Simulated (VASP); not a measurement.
Input:

```yaml
crystal:
  lattice:
    - [3.84172, 0.00000, 0.00000]
    - [-1.92086, 3.32703, 0.00000]
    - [0.00000, 0.00000, 6.33293]
  atoms:
    - { symbol: Ga, position: [0.66667, 0.33333, 0.50005] }
    - { symbol: Ga, position: [0.33333, 0.66667, 0.00005] }
    - { symbol: P, position: [0.66667, 0.33333, 0.87395] }
    - { symbol: P, position: [0.33333, 0.66667, 0.37395] }
```

Calculation: G0W0 on PBE orbitals, VASP's PBE PAW potentials (set 64) (plane waves; VASP). Settings: PREC = Normal, 500 eV cut-off, 4×4×2 Γ-centred mesh, Gaussian smearing of 0.010 eV, potentials Ga_d_GW P_GW.

The mesh is coarse and the basis finite, so the quasiparticle values are not converged.

NBANDS = 176, ENCUTGW = 170 eV, NOMEGA = 64. The PBE levels (eV) that the step starts from are:

```json
[
 {"state": "k1 (0.00, 0.00, 0.00), band 15", "KS energy": "3.24", "filling": "2"},
 {"state": "k1 (0.00, 0.00, 0.00), band 16", "KS energy": "4.30", "filling": "2"},
 {"state": "k1 (0.00, 0.00, 0.00), band 17", "KS energy": "4.48", "filling": "2"},
 {"state": "k1 (0.00, 0.00, 0.00), band 18", "KS energy": "4.48", "filling": "2"},
 {"state": "k1 (0.00, 0.00, 0.00), band 19", "KS energy": "5.83", "filling": "0"},
 {"state": "k1 (0.00, 0.00, 0.00), band 20", "KS energy": "6.32", "filling": "0"},
 {"state": "k1 (0.00, 0.00, 0.00), band 21", "KS energy": "8.12", "filling": "0"},
 {"state": "k1 (0.00, 0.00, 0.00), band 22", "KS energy": "8.12", "filling": "0"},
 {"state": "k2 (0.25, 0.00, 0.00), band 15", "KS energy": "1.33", "filling": "2"},
 {"state": "k2 (0.25, 0.00, 0.00), band 16", "KS energy": "2.34", "filling": "2"},
 {"state": "k2 (0.25, 0.00, 0.00), band 17", "KS energy": "3.43", "filling": "2"},
 {"state": "k2 (0.25, 0.00, 0.00), band 18", "KS energy": "3.81", "filling": "2"},
 {"state": "k2 (0.25, 0.00, 0.00), band 19", "KS energy": "6.48", "filling": "0"},
 {"state": "k2 (0.25, 0.00, 0.00), band 20", "KS energy": "7.54", "filling": "0"},
 {"state": "k2 (0.25, 0.00, 0.00), band 21", "KS energy": "8.77", "filling": "0"},
 {"state": "k2 (0.25, 0.00, 0.00), band 22", "KS energy": "9.06", "filling": "0"},
 {"state": "k5 (0.00, 0.00, 0.50), band 15", "KS energy": "3.78", "filling": "2"},
 {"state": "k5 (0.00, 0.00, 0.50), band 16", "KS energy": "3.78", "filling": "2"},
 {"state": "k5 (0.00, 0.00, 0.50), band 17", "KS energy": "3.78", "filling": "2"},
 {"state": "k5 (0.00, 0.00, 0.50), band 18", "KS energy": "3.78", "filling": "2"},
 {"state": "k5 (0.00, 0.00, 0.50), band 19", "KS energy": "6.61", "filling": "0"},
 {"state": "k5 (0.00, 0.00, 0.50), band 20", "KS energy": "6.61", "filling": "0"},
 {"state": "k5 (0.00, 0.00, 0.50), band 21", "KS energy": "8.88", "filling": "0"},
 {"state": "k5 (0.00, 0.00, 0.50), band 22", "KS energy": "8.88", "filling": "0"}
]
```

Problem. Give the quasiparticle energies and renormalisation factors Z.

Solution. 
```
state                           QP energy (eV)     Z
------------------------------  --------------  ----
k1 (0.00, 0.00, 0.00), band 15            2.72  0.75
k1 (0.00, 0.00, 0.00), band 16            3.87  0.76
k1 (0.00, 0.00, 0.00), band 17            4.05  0.76
k1 (0.00, 0.00, 0.00), band 18            4.05  0.76
k1 (0.00, 0.00, 0.00), band 19            6.16  0.77
k1 (0.00, 0.00, 0.00), band 20            6.78  0.76
k1 (0.00, 0.00, 0.00), band 21            8.38  0.76
k1 (0.00, 0.00, 0.00), band 22            8.38  0.76
k2 (0.25, 0.00, 0.00), band 15            0.88  0.73
k2 (0.25, 0.00, 0.00), band 16            1.79  0.74
k2 (0.25, 0.00, 0.00), band 17            2.98  0.76
k2 (0.25, 0.00, 0.00), band 18            3.34  0.76
k2 (0.25, 0.00, 0.00), band 19            6.69  0.77
k2 (0.25, 0.00, 0.00), band 20            7.93  0.76
k2 (0.25, 0.00, 0.00), band 21            9.01  0.76
k2 (0.25, 0.00, 0.00), band 22            9.35  0.75
k5 (0.00, 0.00, 0.50), band 15            3.30  0.76
k5 (0.00, 0.00, 0.50), band 16            3.30  0.76
k5 (0.00, 0.00, 0.50), band 17            3.30  0.76
k5 (0.00, 0.00, 0.50), band 18            3.30  0.76
k5 (0.00, 0.00, 0.50), band 19            6.98  0.77
k5 (0.00, 0.00, 0.50), band 20            6.98  0.77
k5 (0.00, 0.00, 0.50), band 21            9.16  0.76
k5 (0.00, 0.00, 0.50), band 22            9.16  0.76
```
On the mesh the gap opens from 1.35 to 2.09 eV.

The structure comes from a computed database's GaP entry (P6_3mc); how it stands against other phases isn't given here. The cell was not relaxed at this level. The k-mesh is coarse (spacing up to 0.50 per Å, 2π included), so the numbers may not be converged in it.
